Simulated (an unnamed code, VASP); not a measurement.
## Cross-check of CF (F-CC-F chair 3 layers, AA) between VASP and the unnamed code

One calculation is typed for both programs; each brings its own data sets. How far apart do they land? Of the first pair: The structure shown is the start of the unnamed-code relaxation below; VASP solves that cell, so the two are compared at the walk's first step.

Method: plane waves, with VASP 6.6.1 beside it; PBE with D3(BJ), in the unnamed code.

**1. The structure**

The cell holds 12 atoms: 6 F and 6 C. Its edges and angles: a = 2.508 Å, b = 2.508 Å, c = 60.800 Å, α = 90.0°, β = 90.0°, γ = 120.0°. Vacuum lies along c.

Structure file:

```cif
data_structure
_symmetry_space_group_name_H-M 'P 1'
_symmetry_Int_Tables_number 1
_cell_length_a 2.5080
_cell_length_b 2.5080
_cell_length_c 60.8000
_cell_angle_alpha 90.000
_cell_angle_beta 90.000
_cell_angle_gamma 120.000
_cell_volume 331.20
loop_
_atom_site_label
_atom_site_type_symbol
_atom_site_fract_x
_atom_site_fract_y
_atom_site_fract_z
_atom_site_occupancy
F1 F 0.66667 0.33333 0.37747 1
F2 F 0.33333 0.66667 0.42955 1
F3 F 0.66667 0.33333 0.47396 1
F4 F 0.33333 0.66667 0.52604 1
F5 F 0.66667 0.33333 0.57045 1
F6 F 0.33333 0.66667 0.62253 1
C7 C 0.66667 0.33333 0.39934 1
C8 C 0.33333 0.66667 0.40768 1
C9 C 0.66667 0.33333 0.49583 1
C10 C 0.33333 0.66667 0.50417 1
C11 C 0.66667 0.33333 0.59232 1
C12 C 0.33333 0.66667 0.60066 1
```

**2. The unnamed code: relaxation, PBE with D3(BJ)**

The unnamed code runs on its default PAW (the set named soft_2) files.

The two programs are compared at the cell with which this relaxation starts, whose forces are those of its first step.

Contents of input.yaml:

```yaml
crystal:
  lattice:
    - [2.508, 0.0, 0.0]
    - [-1.254, 2.1719917127, 0.0]
    - [0.0, 0.0, 60.8000000002]
  atoms:
    - { symbol: F, position: [0.6666666667, 0.3333333333, 0.3774671053] }
    - { symbol: C, position: [0.6666666667, 0.3333333333, 0.3993421053] }
    - { symbol: C, position: [0.3333333333, 0.6666666667, 0.4076754386] }
    - { symbol: F, position: [0.3333333333, 0.6666666667, 0.4295504386] }
    - { symbol: F, position: [0.6666666667, 0.3333333333, 0.4739583334] }
    - { symbol: C, position: [0.6666666667, 0.3333333333, 0.4958333333] }
    - { symbol: C, position: [0.3333333333, 0.6666666667, 0.5041666667] }
    - { symbol: F, position: [0.3333333333, 0.6666666667, 0.5260416666] }
    - { symbol: F, position: [0.6666666667, 0.3333333333, 0.5704495614] }
    - { symbol: C, position: [0.6666666667, 0.3333333333, 0.5923245614] }
    - { symbol: C, position: [0.3333333333, 0.6666666667, 0.6006578947] }
    - { symbol: F, position: [0.3333333333, 0.6666666667, 0.6225328947] }
  periodic: [true, true, false]
kpoints:
  mp_grid: { grid: [18, 18, 1] }
hamiltonian:
  xc: pbe
  dispersion: d3bj
scf:
  occupations: { method: fermi_dirac, width: 0.05 }
  convergence: { dr2_threshold: 1.0e-09 }
relax:
  f_tol: 0.004
  max_steps: 90
  cell: {}
output:
  write_potential: true
  write_density: true
  volumetric_format: npy
```

Launch:

```sh
$ dft run input.yaml --threads 4 --pin off --max-ram 8192MiB --backend cpu --events-out ev --progress --plain --runs-dir out
```

Numbers of over 12 decimals in the logs are rounded to 6 here.

Log:

```text
Warning: relax.cell: scf.convergence.dr2_threshold = 1e-9 eV is looser than the 1.93545265468e-10 eV advised for a relaxation that steers and ends on the stress (1e-10 eV for each atom of the cell: 12, times the square of relax.cell.stress_2d_tol = 0.05 N/m over 24.9 Å (the atoms' height at the walk's start and 5 Å past either face), 2.008e-2 GPa, over a crystal's default 0.05). What an SCF threshold leaves in a stress goes as its square root, and in the free energy as the threshold itself, and one threshold admits the most on a small cell: [figures from the program's tests cut] Set scf.convergence.dr2_threshold to 1.93545265468e-10 eV or tighter. [rest of the remark cut]
Engine: dft, x86_64-unknown-linux-gnu
Pseudopotentials: kind: paw
Pseudopotential: F, paw, valence charge 7, recommended cutoff 420 eV (normal), F.paw
Pseudopotential: C, paw, valence charge 4, recommended cutoff 420 eV (normal), C.paw
Functional definition: PBE
  parameter kappa = 0.804
  parameter beta = 0.066725
  exchange = pbe_x(kappa = kappa, mu = beta*pi^2/3)
  correlation = pbe_c(beta = beta)
Crystal: 12 atoms, lattice volume = 331.199 Å³
Basis set: ecut = 420 eV, 6461 PW (Γ), exchange–correlation on 36×36×864 points (8 copies of the dense FFT grid, shifted against one another)
Bands: 45, of which v1, the nominal top of the filled ones, is band 33 counted from 1 (32 counted from 0)
Symmetry: 12 space group operations
Space group: P-3m1 (ITA 164), of the structure as read, at distance tolerance 6.9e-5 Å
k-points: 37 of 324
Non-local potential: F, projectors of the file, l = 0: 2, l = 1: 2, l = 2: 1
Non-local potential: C, projectors of the file, l = 0: 2, l = 1: 2, l = 2: 1
PAW form: soft (Blöchl's): semilocal exchange-correlation on the pseudo side does not see the compensation charge
PAW one-centre angular grid: F, 110 points (default); XC on 64 Gauss nodes
PAW one-centre angular grid: C, 110 points (default); XC on 64 Gauss nodes
Initial density: superposition of atomic densities (neutral atoms: chi_scale 0, normalization atom), corrected by the library's trained network
Initial wavefunctions: pseudopotential atomic-orbital guess
Functional: x = pbe(κ = 0.804, μ = 0.219515), c = pbe(β = 0.066725)
SCF iter   1: F=—  HF=-6349.348210 eV  |F-HF|=—  |Δ(HF+E_count)|=         —  Δρ=5.13e-3  dr2=3.31e-2  ethr=1.77e-3  ⟨swp⟩=11.8  Hψ=11661  notcnv=0  defer=61
preconditioner: auto → Resta (q_TF=auto, 2.085 Å⁻¹)  ε∞=1.7  [insulator: Δε(μ)=3.119 eV  Ē_g=19.393 eV  σ=0.050 eV  W_gap=1.00  n_scr=40 (ndim 8)  ℏωp=16.6 eV  f_vac=0.712  D(μ)=0.00/eV (n_scr^D=0)  ε∞_Penn≈1.7  vacuum switching on, ρ_ref=2.7e-2 e/Å³]
SCF iter   2: F=—  HF=-6349.345402 eV  |F-HF|=—  |Δ(HF+E_count)|=   2.81e-3  Δρ=2.40e-3  dr2=7.35e-3  ethr=5.02e-5  ⟨swp⟩=4.4  Hψ=4473  notcnv=0  defer=175
SCF iter   3: F=—  HF=-6349.346253 eV  |F-HF|=—  |Δ(HF+E_count)|=   8.51e-4  Δρ=8.91e-4  dr2=1.79e-3  ethr=1.11e-5  ⟨swp⟩=3.1  Hψ=3305  notcnv=0  defer=175
SCF iter   4: F=—  HF=-6349.346445 eV  |F-HF|=—  |Δ(HF+E_count)|=   1.92e-4  Δρ=1.19e-4  dr2=2.64e-5  ethr=2.71e-6  ⟨swp⟩=4.0  Hψ=3683  notcnv=0  defer=175
SCF iter   5: F=—  HF=-6349.346513 eV  |F-HF|=—  |Δ(HF+E_count)|=   6.81e-5  Δρ=7.30e-5  dr2=1.76e-5  ethr=4.00e-8  ⟨swp⟩=3.6  Hψ=4163  notcnv=0  defer=182
SCF iter   6: F=—  HF=-6349.346511 eV  |F-HF|=—  |Δ(HF+E_count)|=   2.79e-6  Δρ=2.00e-5  dr2=1.06e-6  ethr=2.66e-8  ⟨swp⟩=2.2  Hψ=2310  notcnv=0  defer=182
SCF iter   7: F=—  HF=-6349.346582 eV  |F-HF|=—  |Δ(HF+E_count)|=   7.11e-5  Δρ=7.50e-6  dr2=8.86e-8  ethr=1.61e-9  ⟨swp⟩=3.5  Hψ=3271  notcnv=0  defer=182
SCF iter   8: F=—  HF=-6349.346582 eV  |F-HF|=—  |Δ(HF+E_count)|=   2.20e-7  Δρ=1.58e-6  dr2=6.55e-9  ethr=1.34e-10  ⟨swp⟩=3.2  Hψ=3512  notcnv=0  defer=182
SCF iter   9: F=-6349.346582 eV  HF=-6349.346582 eV  |F-HF|=1.31e-9  |Δ(HF+E_count)|=  8.61e-10  Δρ=5.30e-7  dr2=3.95e-10  ethr=1.52e-12  ⟨swp⟩=11.6  Hψ=12885  notcnv=0
SCF 1 converged in 9 iterations: F = -6349.346582 eV  dr2 = 3.95e-10
  greatest PAW one-centre occupation: 0.935 electrons in one spin orbital (limit 2), on the F atom at site 8 (counted from 0), in its partial waves of l = 0
relax step   1: F+E_penalty+E_count = -6349.34658181 eV  Δ(F+E_penalty+E_count) = +0.000e0 eV  max|allowed force component| = 1.754e0 eV/Å  Δτ_max = 0.0000 Å  P = +33.301 N/m  Ω = 331.199 Å³  fix = [c, alpha, beta]  reactions: c +0.000 N/m  (9 SCF iters, accepted)
[...]
SCF iter   2: F=—  HF=-6349.929235 eV  |F-HF|=—  |Δ(HF+E_count)|=   2.05e-4  Δρ=9.73e-7  dr2=6.02e-10  ethr=1.52e-12  ⟨swp⟩=20.4  Hψ=20677  notcnv=0
SCF iter   3: F=-6349.929235 eV  HF=-6349.929235 eV  |F-HF|=4.73e-10  |Δ(HF+E_count)|=  9.71e-10  Δρ=4.63e-7  dr2=1.32e-10  ethr=1.00e-12  ⟨swp⟩=7.5  Hψ=11172  notcnv=0
SCF 15 converged in 3 iterations: F = -6349.929235 eV  dr2 = 1.32e-10
relax step  15: F+E_penalty+E_count = -6349.92923546 eV  Δ(F+E_penalty+E_count) = -1.879e-4 eV  max|allowed force component| = 1.993e-4 eV/Å  Δτ_max = 0.0000 Å  P = +0.003 N/m  Ω = 355.314 Å³  fix = [c, alpha, beta]  reactions: c +0.000 N/m  stress off target by 3.11e-3 N/m on what of the cell is left free  SCF on the basis re-selected at this cell (its energy is not comparable with the rows above)  (3 SCF iters)
basis re-selected at this cell: Δ(F+E_penalty+E_count) = -1.879e-4 eV, ΔP = +0.003 N/m vs the last step (what re-selecting the basis moved, of the pressure what is left beyond the Pulay correction that the steps carried, after the strain that the cell walked since its last selection, with what the two solves' SCF thresholds leave and, on support functions, any second-order correction that the steps lacked; it is no m [...]
WARN: The output density's exchange-correlation potential varies sharply where the density is thin. Do not read a vacuum level from v_tot or v_xc, or from such a field of the output density. On a cell that repeats whose density bears no net charge and no dipole along the vacuum's axis use v_es (v_loc + v_h of the components); under efield.dipole_correction with no amplitude use v_es + v_field, which holds any externa [...]
SCF converged after 3 iterations
Free energy (F): -6349.929235 eV
Harris-Foulkes:  -6349.929235 eV  (|F-HF|=4.73e-10)
Internal energy: -6349.929235 eV  (E = F + TS)
E sigma→0 (E₀):  -6349.929235 eV
Fermi energy:    -6.118656 eV
--- Per-component energies (eV) ---
  E_band       = -1146.997403
  E_kinetic    = 1774.810873
  E_local      = -638064.952092  (includes V_loc(G=0)·N_el)
  E_nonlocal   = 598.582772
  E_hartree    = 317971.634774
  E_xc         = -762.343220
  E_vxc        = -965.169883  (∫ρ·V_xc dr)
  E_paw        = -1796.219663  (= ΣΔE_a)
  E_vpaw       = -433.551152  (= ΣTr[D̂ρ^β])
  E_aug_tail   = 0.012473  (compensation charges beyond the density's cutoff)
  E_ewald      = 313929.540921
  E_disp       = -0.996075  (pairwise vdW)
  E_smearing   = -0.000000  (= −TS)
  E_closure    = 0.000000  (closes the sum)
  Σ components = -6349.929235   (vs F -6349.929235, Δ=0.00e0)
--- Forces (eV/Å), atoms counted from 1 ---
  atom   1  F     -0.00000000     0.00000000    -0.00019030
  atom   2  C      0.00000000    -0.00000000    -0.00002362
  atom   3  C     -0.00000000     0.00000000     0.00019932
  atom   4  F      0.00000000     0.00000000     0.00001565
  atom   5  F     -0.00000000    -0.00000000    -0.00013002
  atom   6  C      0.00000000    -0.00000000    -0.00002634
  atom   7  C     -0.00000000     0.00000000     0.00002634
  atom   8  F      0.00000000     0.00000000     0.00013002
  atom   9  F     -0.00000000     0.00000000    -0.00001565
  atom  10  C      0.00000000    -0.00000000    -0.00019932
  atom  11  C     -0.00000000     0.00000000     0.00002362
  atom  12  F      0.00000000     0.00000000     0.00019030
  max |Σ_I F_I| component: 6.01e-17 eV/Å
--- 2D stress c σ (N/m, compression-positive) ---
        0.003111       0.000000       0.000000
       -0.000000       0.003111      -0.000000
        0.000000      -0.000000       0.000000
  P = ½ c Tr σ = 0.0031 N/m
--- Band table (eV; the first three rows and the last of 37) ---
  k-point 0: bands = [... 29 lower, -7.6959, -7.6959, -7.6925, -7.6925, -4.6482, -4.4688, -4.2608, -0.2943 (-0.2943°), ... 8 higher]
  k-point 1: bands = [... 29 lower, -7.9119, -7.7796, -7.7734, -7.7692, -4.4699, -4.2899, -4.0796, -0.2741 (-0.2742°), ... 8 higher]
  k-point 2: bands = [... 29 lower, -8.4515, -7.9804, -7.9726, -7.9669, -4.0513, -3.8765, -3.6701, -0.2206 (-0.2205°), ... 8 higher]
  k-point 36: bands = [... 29 lower, -11.3147, -10.7504, -10.6987, -10.6512, 1.2170, 1.2170, 1.2574, 1.2574, ... 8 higher]
  ° read free of the cell's end (the report's vacuum.weakly_bound_levels)
--- Relaxed structure (12 steps of the walk, 12 accepted, 3 SCFs on fresh bases) ---
  F+E_penalty+E_count = -6349.92923546 eV   max|allowed force component| = 1.993e-4 eV/Å   (the final SCF, on the basis selected at the relaxed cell)
  cell:  # Å, volume = 355.3137 Å³
    - [2.597699, 0.0, 0]
    - [-1.298850, 2.249674, 0]
    - [0, 0, 60.8000000002]
  atoms:
    - { symbol: F, position: [0.666667, 0.333333, 0.375791] }
    - { symbol: C, position: [0.666667, 0.333333, 0.398347] }
    - { symbol: C, position: [0.333333, 0.666667, 0.406442] }
    - { symbol: F, position: [0.333333, 0.666667, 0.428994] }
    - { symbol: F, position: [0.666667, 0.333333, 0.473402] }
    - { symbol: C, position: [0.666667, 0.333333, 0.495954] }
    - { symbol: C, position: [0.333333, 0.666667, 0.504046] }
    - { symbol: F, position: [0.333333, 0.666667, 0.526598] }
    - { symbol: F, position: [0.666667, 0.333333, 0.571006] }
    - { symbol: C, position: [0.666667, 0.333333, 0.593558] }
    - { symbol: C, position: [0.333333, 0.666667, 0.601653] }
    - { symbol: F, position: [0.333333, 0.666667, 0.624209] }
```

Wall time 7.3 min (4 threads of Intel Xeon at 2.50GHz (Skylake/Cascade Lake), shared host); peak memory 1.1 GiB.

[end of part 1 of 2]

[Lines on the potential files, build, host, timing and source positions are cut from VASP's logs without a mark.]

[Logs are printed without paths, hosts, clocks, repeated set-up lines and the standing remarks that a program may print on its own settings, such as how far it seeks lower states.]

[Hosts, paths, dates, database ids (printed as entryN), source tags and the programs' standing remarks are cut or masked in the printed files.]

[VASP runs that did not converge can be left out without a line of their own.]
